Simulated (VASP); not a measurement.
Output of a VASP run:

File OSZICAR:
```
...
DAV:   7    -0.469503177280E+02    0.42751E-04   -0.13733E-04  2288   0.773E-02    0.580E-02
DAV:   8    -0.469503144142E+02    0.33138E-05   -0.28417E-05  1224   0.332E-02
   3 F= -.46950314E+02 E0= -.46951226E+02  d E =-.122280E-01
       N       E                     dE             d eps       ncg     rms          rms(c)
DAV:   1    -0.469513210606E+02   -0.10033E-02   -0.86060E-01  2016   0.342E+00    0.196E-01
DAV:   2    -0.469577422977E+02   -0.64212E-02   -0.29065E-02  2240   0.858E-01    0.979E-01
DAV:   3    -0.469540537866E+02    0.36885E-02   -0.43758E-03  2288   0.341E-01    0.556E-01
DAV:   4    -0.469522373952E+02    0.18164E-02   -0.53678E-03  2304   0.367E-01    0.127E-01
DAV:   5    -0.469522599150E+02   -0.22520E-04   -0.57178E-04  2280   0.174E-01    0.112E-01
DAV:   6    -0.469522836939E+02   -0.23779E-04   -0.24624E-04  2248   0.100E-01    0.132E-01
DAV:   7    -0.469522314114E+02    0.52282E-04   -0.11386E-04  1896   0.644E-02    0.811E-02
DAV:   8    -0.469522013324E+02    0.30079E-04   -0.79159E-05  1576   0.480E-02    0.285E-02
DAV:   9    -0.469522020099E+02   -0.67748E-06   -0.89765E-06  1048   0.145E-02
   4 F= -.46952202E+02 E0= -.46953007E+02  d E =-.188760E-02
       N       E                     dE             d eps       ncg     rms          rms(c)
DAV:   1    -0.469523348617E+02   -0.13353E-03   -0.26612E-01  2016   0.190E+00    0.116E-01
DAV:   2    -0.469546000518E+02   -0.22652E-02   -0.10010E-02  2272   0.504E-01    0.590E-01
DAV:   3    -0.469533981703E+02    0.12019E-02   -0.12615E-03  2288   0.185E-01    0.367E-01
DAV:   4    -0.469526120788E+02    0.78609E-03   -0.21843E-03  2248   0.230E-01    0.693E-02
DAV:   5    -0.469526543461E+02   -0.42267E-04   -0.24593E-04  2264   0.984E-02    0.841E-02
DAV:   6    -0.469526322182E+02    0.22128E-04   -0.80831E-05  1864   0.704E-02    0.732E-02
DAV:   7    -0.469526259045E+02    0.63136E-05   -0.35329E-05  1368   0.437E-02
   5 F= -.46952626E+02 E0= -.46953390E+02  d E =-.231149E-02
       N       E                     dE             d eps       ncg     rms          rms(c)
DAV:   1    -0.469526087040E+02    0.23514E-04   -0.34165E-02  2016   0.682E-01    0.475E-02
DAV:   2    -0.469528837182E+02   -0.27501E-03   -0.12507E-03  2264   0.179E-01    0.210E-01
DAV:   3    -0.469528063471E+02    0.77371E-04   -0.70990E-05  2136   0.450E-02    0.169E-01
DAV:   4    -0.469526460755E+02    0.16027E-03   -0.46692E-04  1776   0.106E-01    0.289E-02
DAV:   5    -0.469526506455E+02   -0.45701E-05   -0.31787E-05  1368   0.308E-02
   6 F= -.46952651E+02 E0= -.46953369E+02  d E =-.233623E-02
       N       E                     dE             d eps       ncg     rms          rms(c)
DAV:   1    -0.469527460653E+02   -0.99990E-04   -0.34820E-01  2016   0.218E+00    0.112E-01
DAV:   2    -0.469533337138E+02   -0.58765E-03   -0.49544E-03  2232   0.360E-01    0.215E-01
DAV:   3    -0.469531919629E+02    0.14175E-03   -0.33973E-04  2424   0.965E-02    0.125E-01
DAV:   4    -0.469535253734E+02   -0.33341E-03   -0.87889E-04  2320   0.185E-01    0.249E-01
DAV:   5    -0.469531417090E+02    0.38366E-03   -0.12034E-03  2424   0.211E-01    0.850E-02
DAV:   6    -0.469531418120E+02   -0.10297E-06   -0.17707E-04  2224   0.967E-02    0.619E-02
DAV:   7    -0.469531215365E+02    0.20276E-04   -0.44105E-05  1480   0.452E-02    0.368E-02
DAV:   8    -0.469531153390E+02    0.61975E-05   -0.11199E-05  1264   0.188E-02
   7 F= -.46953115E+02 E0= -.46953770E+02  d E =-.464693E-03
```

File OUTCAR:
```
------------------------ aborting loop because EDIFF is reached ----------------------------------------
  FORCE on cell =-STRESS in cart. coord.  units (eV):
  Direction    XX          YY          ZZ          XY          YZ          ZX
  --------------------------------------------------------------------------------------
  Total       -3.5314984     -3.5314984     -0.7105497      0.0000000      0.0000000      0.0000000
  in kB      -23.1651132    -23.1651132     -4.6609012      0.0000000      0.0000000      0.0000000
  external PRESSURE =     -16.9970425 kB  Pullay stress =       0.0000000 kB
  volume of cell :      244.25
      direct lattice vectors                 reciprocal lattice vectors
     2.804897409  0.000000000  0.000000000     0.356519278  0.000000000  0.000000000
     0.000000000  2.804897409  0.000000000     0.000000000  0.356519278  0.000000000
     0.000000000  0.000000000 31.045681795     0.000000000  0.000000000  0.032210599
 POSITION                                       TOTAL-FORCE (eV/Angst)
 -----------------------------------------------------------------------------------
      2.80490      1.40245      8.61586        -0.000000      0.000000      0.017212
      1.40245      0.00000     10.55208         0.000000      0.000000      0.019057
      0.00000      1.40245     12.53416         0.000000      0.000000      0.024063
      1.40245      0.00000     14.52605        -0.000000      0.000000      0.007638
      0.00000      1.40245     16.51963        -0.000000      0.000000     -0.007638
      1.40245      0.00000     18.51153        -0.000000     -0.000000     -0.024063
      0.00000      1.40245     20.49360        -0.000000      0.000000     -0.019057
      1.40245      0.00000     22.42982         0.000000      0.000000     -0.017212
 -----------------------------------------------------------------------------------
    total drift:                                0.000000      0.000000     -0.000000
  FREE ENERGIE OF THE ION-ELECTRON SYSTEM (eV)
  ---------------------------------------------------
  free  energy   TOTEN  =       -46.9531153390 eV

  energy  without entropy=      -46.9550785867  energy(sigma->0) =      -46.95376975

 reached required accuracy - stopping structural energy minimisation
```
(Selected blocks of OUTCAR.)

**POSCAR**
```
Pt(100) slab
1
    2.8048974085     0.0000000000     0.0000000000
    0.0000000000     2.8048974085    -0.0000000000
   -0.0000000000    -0.0000000000    31.0456817948
Pt
8
Direct
  0.0000000000   0.5000000000   0.2764020000
  0.5000000000   0.0000000000   0.3402870000
  0.0000000000   0.5000000000   0.4041720000
  0.5000000000   0.0000000000   0.4680570000
  0.0000000000   0.5000000000   0.5319430000
  0.5000000000   0.0000000000   0.5958280000
  0.0000000000   0.5000000000   0.6597130000
  0.5000000000   0.0000000000   0.7235980000
```

Write an INCAR and KPOINTS that could have produced this output.

Several could match; the one computed here: the input of the run itself, PBE GGA, plane waves, VASP's PBE PAW potentials (set 64).

File KPOINTS:
```
Regular mesh
0
G
  10 10 1
```

**INCAR**
```
SYSTEM  =  Pt(100) slab
PREC  =  Normal; ENCUT  =  400; LREAL  =  .False.
LASPH  =  .True.
EDIFF  =  1E-5; NELM  =  100; NELMIN  =  4
ALGO  =  Normal; LMAXMIX  =  6
ISMEAR  =  1; SIGMA  =  0.1
GGA  =  PE
IBRION  =  2; NSW  =  50; ISIF  =  2
EDIFFG  =  -0.03
LWAVE  =  .True.; LCHARG  =  .False.
DIPOL  =  0.5 0.5 0.5
LDIPOL  =  .True.; IDIPOL  =  3
```

POTCAR, in this order: Pt (PBE.64 set). Program: vasp_std.

The cell is a thin slab with vacuum, built from Pt (fcc): (100) face.
